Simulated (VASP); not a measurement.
Given:

```xyz
16
Lattice="5.8082 0.0000 0.0000 -2.9041 5.0300 0.0000 0.0000 0.0000 24.5102" Properties=species:S:1:pos:R:3 pbc="T T T"
Sc     0.0000     0.0000     8.6984
Sc     0.0000     3.3533    11.0695
Sc     2.9041     1.6767    13.4407
Sc     0.0000     0.0000    15.8119
Al     1.4520     2.5150     8.6984
Al     0.0000     5.0300     8.6984
Al    -1.4520     2.5150     8.6984
Al     4.3561     0.8383    11.0695
Al     2.9041     3.3533    11.0695
Al     1.4520     0.8383    11.0695
Al    -1.4520     4.1917    13.4407
Al     0.0000     1.6767    13.4407
Al     1.4520     4.1917    13.4407
Al     1.4520     2.5150    15.8119
Al     2.9041     0.0000    15.8119
Al     4.3561     2.5150    15.8119
```

Calculation: PBE GGA, VASP's PBE PAW potentials (set 64) (plane waves; VASP). Run with PREC = Normal, EDIFF = 1E-5, 400 eV cut-off, 6×6×1 Γ-centred mesh, first-order Methfessel-Paxton smearing of 0.10 eV, potentials Sc_sv Al.

Q: The ions are relaxed. Predict the relaxed structure.

A: 
```xyz
16
Lattice="5.8082 0.0000 0.0000 -2.9041 5.0300 0.0000 0.0000 0.0000 24.5102" Properties=species:S:1:pos:R:3 pbc="T T T"
Sc     0.0000     0.0000     8.7112
Sc     0.0000     3.3533    11.1149
Sc     2.9041     1.6767    13.3953
Sc     0.0000     0.0000    15.7990
Al     1.4648     2.5076     8.5586
Al     2.9041     0.0147     8.5586
Al     4.3434     2.5076     8.5586
Al     4.3330     0.8517    11.0201
Al     2.9041     3.3267    11.0201
Al     1.4751     0.8517    11.0201
Al    -1.4289     4.1783    13.4901
Al     0.0000     1.7033    13.4901
Al     1.4289     4.1783    13.4901
Al     1.4393     2.5224    15.9516
Al     0.0000     5.0153    15.9516
Al    -1.4393     2.5224    15.9516
```

Q: How much energy does the relaxation gain?

A: The energy (σ→0) changes by -14.5 meV/atom, in 9 ionic steps.

The cell is a thin slab with vacuum, built from Al3Sc (L1_2): (111) face.
